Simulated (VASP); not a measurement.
# MgZrO3 (R3c) in VASP: single point with PBEsol

Aim: the single point of MgZrO3 with PBEsol.

All numbers are computed with VASP 6.6.1; they aren't measurements. Logs are shortened: lines on timing, memory, paths and dates and some standing lists are left out, and cuts for length are marked.

### Step 1. The cell of the first run

The structure is trigonal, space group R3c (No. 161). The conventional cell has a = 5.328 Å, b = 5.328 Å, c = 14.374 Å, α = 90.00°, β = 90.00°, γ = 120.00°. Mg (site symmetry 3) has 6 O at 2.07 to 2.22 Å within 2.7 Å. Zr (site symmetry 3) has 6 O at 2.04 to 2.21 Å within 2.7 Å. Within 2.7 Å of O (site symmetry 1) lie 2 Zr at 2.04 to 2.21 Å and 2 Mg at 2.07 to 2.22 Å.

### Step 2. Single point, PBEsol

File INCAR:

```
SYSTEM = MgZrO3
  PREC = Accurate
  ENCUT = 520
  EDIFF = 1E-7
  ISMEAR = 0
  SIGMA = 0.01
  LREAL = .False.
  LASPH = .True.
  NELM = 100
  ALGO = Normal
  ISIF = 2
  LWAVE = .False.
  LCHARG = .True.
  GGA = PS
  LELF = .True.
  LVHAR = .True.
  NBANDS = 43
```

File KPOINTS:

```
regular mesh
0
Gamma
  6 6 6
  0 0 0
```

File POSCAR:

```
MgZrO3
1.0
    2.6641786883      1.5381642829      4.7912582036
   -2.6641786883      1.5381642829      4.7912582036
    0.0000000000     -3.0763285657      4.7912582036
Mg Zr O
2 2 6
Direct
    0.7879508973      0.7879508973      0.7879508973
    0.2879508973      0.2879508973      0.2879508973
    0.5001066395      0.5001066395      0.5001066395
    1.0001066395      0.0001066395      0.0001066395
    0.5951641008      0.1992160265      0.8895623359
    0.8895623359      0.5951641008      0.1992160265
    0.0951641008      0.3895623359      0.6992160265
    0.1992160265      0.8895623359      0.5951641008
    0.6992160265      0.0951641008      0.3895623359
    0.3895623359      0.6992160265      0.0951641008
```

Potentials or basis: VASP PAW PBE potentials, release 64 (Mg, Zr_sv, O).

On the command line:

```console
> cat potpaw_PBE.64/Mg/POTCAR potpaw_PBE.64/Zr_sv/POTCAR potpaw_PBE.64/O/POTCAR > POTCAR
> mpirun -np 1 vasp_std > vasp.out
```

OUTCAR:

```text
SYSTEM = MgZrO3
   PREC = Accurate
   ENCUT = 520
   EDIFF = 1E-7
   ISMEAR = 0
   LREAL = .False.
   LASPH = .True.
   NELM = 100
   ISIF = 2
   GGA = PS

 ion  position               nearest neighbor table
   1  0.788  0.788  0.788-   7 2.07   9 2.07  10 2.07   6 2.22   5 2.22   8 2.22   4 3.05   3 3.15
                             3 3.15   3 3.15   4 3.54   4 3.54   4 3.54
   2  0.288  0.288  0.288-   6 2.07   5 2.07   8 2.07   7 2.22   9 2.22  10 2.22   3 3.05   4 3.15
                             4 3.15   4 3.15   3 3.54   3 3.54   3 3.54
   3  0.500  0.500  0.500-   8 2.04   5 2.04   6 2.04  10 2.21   9 2.21   7 2.21   2 3.05   1 3.15
                             1 3.15   1 3.15   2 3.54   2 3.54   2 3.54   4 3.90   4 3.90   4 3.90
   4  0.000  0.000  0.000-  10 2.04   9 2.04   7 2.04   8 2.21   5 2.21   6 2.21   1 3.05   2 3.15
                             2 3.15   2 3.15   1 3.54   1 3.54   1 3.54   3 3.90   3 3.90   3 3.90
   5  0.595  0.199  0.890-   3 2.04   2 2.07   4 2.21   1 2.22
   6  0.890  0.595  0.199-   3 2.04   2 2.07   4 2.21   1 2.22
   7  0.095  0.390  0.699-   4 2.04   1 2.07   3 2.21   2 2.22
   8  0.199  0.890  0.595-   3 2.04   2 2.07   4 2.21   1 2.22
   9  0.699  0.095  0.390-   4 2.04   1 2.07   3 2.21   2 2.22
  10  0.390  0.699  0.095-   4 2.04   1 2.07   3 2.21   2 2.22

  LATTYP: Found a trigonal (rhomboedric) cell.
 ALAT       =     5.6938521774
 COS(alpha) =     0.5621308787

  Lattice vectors:

 A1 = (   2.6641786883,   1.5381642829,   4.7912582036)
 A2 = (  -2.6641786883,   1.5381642829,   4.7912582036)
 A3 = (   0.0000000000,  -3.0763285657,   4.7912582036)

Analysis of symmetry for initial positions (statically):
=====================================================================
 Subroutine PRICEL returns:
 Original cell was already a primitive cell.

 Routine SETGRP: Setting up the symmetry group for a
 trigonal (rhombohedral) supercell.

 Subroutine GETGRP returns: Found  6 space group operations
 (whereof  3 operations were pure point group operations)
 out of a pool of 12 trial point group operations.

The static configuration has the point symmetry C_3 .
 The point group associated with its full space group is C_3v.

Analysis of symmetry for dynamics (positions and initial velocities):
=====================================================================
 Subroutine PRICEL returns:
 Original cell was already a primitive cell.

 Routine SETGRP: Setting up the symmetry group for a
 trigonal (rhombohedral) supercell.

 Subroutine GETGRP returns: Found  6 space group operations
 (whereof  3 operations were pure point group operations)
 out of a pool of 12 trial point group operations.

The dynamic configuration has the point symmetry C_3 .
 The point group associated with its full space group is C_3v.

 Subroutine INISYM returns: Found  6 space group operations
 (whereof  3 operations are pure point group operations),
 and found     1 'primitive' translations

----------------------------------------------------------------------------------------

                                     Primitive cell

  volume of cell :     117.8059

  direct lattice vectors                    reciprocal lattice vectors
     2.664178688  1.538164283  4.791258204     0.187675099  0.108354269  0.069571148
    -2.664178688  1.538164283  4.791258204    -0.187675099  0.108354269  0.069571148
     0.000000000 -3.076328566  4.791258204     0.000000000 -0.216708538  0.069571148

  length of vectors
     5.693852177  5.693852177  5.693852177     0.227602142  0.227602142  0.227602142

  position of ions in fractional coordinates (direct lattice)
     0.787950897  0.787950897  0.787950897
     0.287950897  0.287950897  0.287950897
     0.500106639  0.500106639  0.500106639
     0.000106639  0.000106639  0.000106639
     0.595164101  0.199216026  0.889562336
     0.889562336  0.595164101  0.199216026
     0.095164101  0.389562336  0.699216026
     0.199216026  0.889562336  0.595164101
     0.699216026  0.095164101  0.389562336
     0.389562336  0.699216026  0.095164101

  ion indices of the primitive-cell ions
   primitive index   ion index
                 1           1
                 2           2
                 3           3
                 4           4
                 5           5
                 6           6
                 7           7
                 8           8
                 9           9
                10          10

----------------------------------------------------------------------------------------

 KPOINTS: regular mesh

Automatic generation of k-mesh.
 Grid dimensions read from file:
 generate k-points for:    6    6    6

 Generating k-lattice:

  Cartesian coordinates                     Fractional coordinates (reciprocal lattice)
     0.031279183  0.018059045  0.011595191     0.166666667  0.000000000  0.000000000
    -0.031279183  0.018059045  0.011595191     0.000000000  0.166666667  0.000000000
     0.000000000 -0.036118090  0.011595191     0.000000000  0.000000000  0.166666667

  Length of vectors
     0.037933690  0.037933690  0.037933690

  Shift w.r.t. Gamma in fractional coordinates (k-lattice)
     0.000000000  0.000000000  0.000000000

 Subroutine IBZKPT returns following result:
 ===========================================

 Found     32 irreducible k-points:

 Following reciprocal coordinates:
            Coordinates               Weight
  0.000000  0.000000  0.000000      1.000000
  0.166667 -0.000000  0.000000      6.000000
  0.333333 -0.000000  0.000000      6.000000
  0.500000 -0.000000  0.000000      3.000000
  0.166667  0.166667  0.000000      6.000000
  0.333333  0.166667  0.000000     12.000000
[... 16 lines left out ...]
  0.500000  0.500000  0.166667      6.000000
 -0.333333  0.500000  0.166667     12.000000
 [... further k-points ...]
   k-points           NKPTS =     32   k-points in BZ     NKDIM =     32   number of bands    NBANDS=     43
   number of dos      NEDOS =    301   number of ions     NIONS =     10
   total plane-waves  NPLWV =  74088
   dimension x,y,z NGX =    42 NGY =   42 NGZ =   42
   dimension x,y,z NGXF=    84 NGYF=   84 NGZF=   84
   ions per type =               2   2   6
   NGX,Y,Z   is equivalent  to a cutoff of  12.26, 12.26, 12.26 a.u.
   NGXF,Y,Z  is equivalent  to a cutoff of  24.53, 24.53, 24.53 a.u.
 SYSTEM =  MgZrO3
   PREC   = accura    normal or accurate (medium, high low for compatibility)
   ISTART =      0    job   : 0-new  1-cont  2-samecut
   ICHARG =      2    charge: 1-file 2-atom 10-const
   ISPIN  =      1    spin polarized calculation?
   LNONCOLLINEAR =      F non collinear calculations
   LSORBIT =      F    spin-orbit coupling
   LASPH  =      T    aspherical Exc in radial PAW
   ENCUT  =  520.0 eV  38.22 Ry    6.18 a.u.  10.59 10.59 10.59*2*pi/ulx,y,z
   NELM   =    100;   NELMIN=  2; NELMDL= -5     # of ELM steps
   EDIFF  = 0.1E-06   stopping-criterion for ELM
   LREAL  =      F    real-space projection
   EDIFFG = 0.1E-05   stopping-criterion for IOM
   NSW    =      0    number of steps for IOM
   IBRION =     -1    ionic relax: 0-MD 1-quasi-New 2-CG
   NFREE  =      0    steps in history (QN), initial steepest desc. (CG)
   ISIF   =      2    stress and relaxation
   ISYM   =      2    0-nonsym 1-usesym 2-fastsym
   POTIM  = 0.5000    time-step for ionic-motion
   TEBEG  =    0.0;   TEEND  =   0.0 temperature during run
   PSTRESS=    0.0 pullay stress
   NELECT =      64.0000    total number of electrons
   NUPDOWN=      -1.0000    fix difference up-down
   EMIN   =  10.00;   EMAX   =-10.00  energy-range for DOS
   EFERMI =   0.00;   METHOD = LEGACY
   ISMEAR =     0;   SIGMA  =   0.01  broadening in eV -4-tet -1-fermi 0-gaus
   EFERMI_NEDOS =   21; number of points for ismear=-14 and -15
   IALGO  =     38    algorithm
   IMIX   =      4    mixing-type and parameters
     AMIX     =   0.40;   BMIX     =  1.00
     AMIX_MAG =   1.60;   BMIX_MAG =  1.00
  volume/ion in A,a.u.               =      11.78        79.50
  Fermi-wavevector in a.u.,A,eV,Ry     =   1.335814  2.524322 24.278208  1.784398
  Thomas-Fermi vector in A             =   2.464489
   LORBIT       =      0    0 simple, 1 ext, 2 COOP (PROOUT), +10 PAW based schemes
   GGA     = PS    functional components
   LHFCALC =     F    Hartree Fock is set to
   AEXX    =    0.0000 exact exchange contribution
   IVDW    =     0    specifies the selected vdW correction
   LEPSILON=     F    determine dielectric tensor
   LRPA    =     F    only Hartree local field effects (RPA)
 non-spin polarized calculation
 Gauss-broadening in eV      SIGMA  =   0.01
  energy-cutoff  :      520.00
  volume of cell :      117.81
 maximum number of plane-waves:      3215
   NGX = 21   NGY = 21   NGZ = 21

 number of electron      64.0000005 magnetization

 Free energy of the ion-electron system (eV)
  ---------------------------------------------------
  ext. energy  EPLUGINS =         0.00000000
  ---------------------------------------------------
  free energy    TOTEN  =       -84.57661717 eV

  energy without entropy =      -84.57661717  energy(sigma->0) =      -84.57661717

 E-fermi :   3.5784     XC(G=0): -11.0052

 val. band max:        3.4740803329   @ k =   0.1667   0.1667   0.1667
 cond. band min:       8.1663518863   @ k =  -0.3333   0.3333   0.0000
 fundamental gap:      4.6922715535
 Fermi energy:         3.5783750198

 k-point     1 :       0.0000    0.0000    0.0000
  band No.  band energies     occupation
      1     -43.3031      2.00000
      2     -43.2836      2.00000
      3     -21.6999      2.00000
      4     -21.6999      2.00000
      5     -21.6665      2.00000
      6     -21.4655      2.00000
[... 35 lines left out ...]
     42      12.9931      0.00000
     43      13.1039      0.00000

 k-point     2 :       0.1667   -0.0000    0.0000
  band No.  band energies     occupation
      1     -43.3018      2.00000
      2     -43.2848      2.00000
      3     -21.6932      2.00000
      4     -21.6858      2.00000
      5     -21.6436      2.00000
      6     -21.4888      2.00000
[... 1004 lines left out ...]
 k-point    24 :      -0.3333    0.5000    0.1667
  band No.  band energies     occupation
      1     -43.2949      2.00000
      2     -43.2916      2.00000
      3     -21.7281      2.00000
      4     -21.7178      2.00000
      5     -21.6406      2.00000
      6     -21.5090      2.00000
[... 35 lines left out ...]
     42      12.5220      0.00000
     43      13.0479      0.00000

 [... further k-points ...]
[... 5 lines left out ...]
  --------------------------------------------------------------------------------------
  -------------------------------------------------------------------------------------
  Total       -3.6771219     -3.6771219     -3.6127076      0.0000000     -0.0000000      0.0000000
  in kB      -50.0094076    -50.0094076    -49.1333639      0.0000000     -0.0000000      0.0000000
  external PRESSURE =     -49.7173930 kB  Pullay stress =       0.0000000 kB

 VOLUME and BASIS-vectors are now :
 -----------------------------------------------------------------------------
  energy-cutoff  :      520.00
  volume of cell :      117.81
      direct lattice vectors                 reciprocal lattice vectors
     2.664178688  1.538164283  4.791258204     0.187675099  0.108354269  0.069571148
    -2.664178688  1.538164283  4.791258204    -0.187675099  0.108354269  0.069571148
     0.000000000 -3.076328566  4.791258204     0.000000000 -0.216708538  0.069571148

 POSITION                                       TOTAL-FORCE (eV/Angst)
 -----------------------------------------------------------------------------------
      0.00000      0.00000     11.32583        -0.000000      0.000000      0.027167
      0.00000      0.00000      4.13894        -0.000000      0.000000      0.027167
      0.00000      0.00000      7.18842        -0.000000     -0.000000     -0.074377
      0.00000      0.00000      0.00153        -0.000000     -0.000000     -0.074377
      1.05488     -1.51470      8.06820         0.054788      0.072225      0.015737
      0.78433      1.67090      8.06820        -0.089943      0.011335      0.015737
     -0.78433     -1.40543      5.67257         0.089943      0.011335      0.015737
     -1.83921     -0.15620      8.06820         0.035155     -0.083560      0.015737
      1.60930      0.02347      5.67257        -0.054788      0.072225      0.015737
     -0.82497      1.38196      5.67257        -0.035155     -0.083560      0.015737
 -----------------------------------------------------------------------------------
    total drift:                                0.000000      0.000000     -0.001533

  FREE ENERGIE OF THE ION-ELECTRON SYSTEM (eV)
  ---------------------------------------------------
  free  energy   TOTEN  =       -84.5766171656 eV

  energy  without entropy=      -84.5766171656  energy(sigma->0) =      -84.57661717
```

It took 6.6 min on 1 thread of Intel Xeon 8259CL, shared host; peak memory 0.34 GiB.

What came out:

```
Free energy            : -84.5766 eV
Pressure               : -5.0 GPa
Largest force          : 0.092 eV/Å
Band gap on the k mesh : 4.69 eV, indirect (least direct gap 4.70 eV)
```

Forces on the atoms (eV/Å):
```
Mg   0.000  0.000  0.027
Mg   0.000  0.000  0.027
Zr   0.000  0.000 -0.074
Zr   0.000  0.000 -0.074
O    0.055  0.072  0.016
O   -0.090  0.011  0.016
O    0.090  0.011  0.016
O    0.035 -0.084  0.016
O   -0.055  0.072  0.016
O   -0.035 -0.084  0.016
```

Stress tensor (GPa, compression positive):
```
-5.00  0.00  0.00
 0.00 -5.00  0.00
 0.00  0.00 -4.91
```

Levels at points of the mesh, in eV from the valence-band top:
| k point | band 29 | band 30 | band 31 | band 32 | band 33 | band 34 | band 35 | band 36 |
| --- | --- | --- | --- | --- | --- | --- | --- | --- |
| (0.00, 0.00, 0.00) | -0.59 | -0.12 | -0.02 | -0.02 | 4.99 | 5.18 | 5.18 | 5.79 |
| (0.50, 0.00, 0.00) | -0.38 | -0.38 | -0.02 | -0.02 | 4.82 | 4.82 | 5.64 | 5.64 |
| (0.50, 0.50, 0.00) | -0.54 | -0.45 | -0.20 | -0.11 | 4.94 | 5.19 | 5.45 | 5.47 |
| (0.50, 0.50, 0.50) | -0.26 | -0.26 | -0.26 | -0.26 | 5.66 | 5.66 | 5.81 | 5.81 |

Caveat: the PAW data sets were made with another functional, which shifts forces and pressure a little. As with any semilocal functional, this PBEsol gap is likely too small.
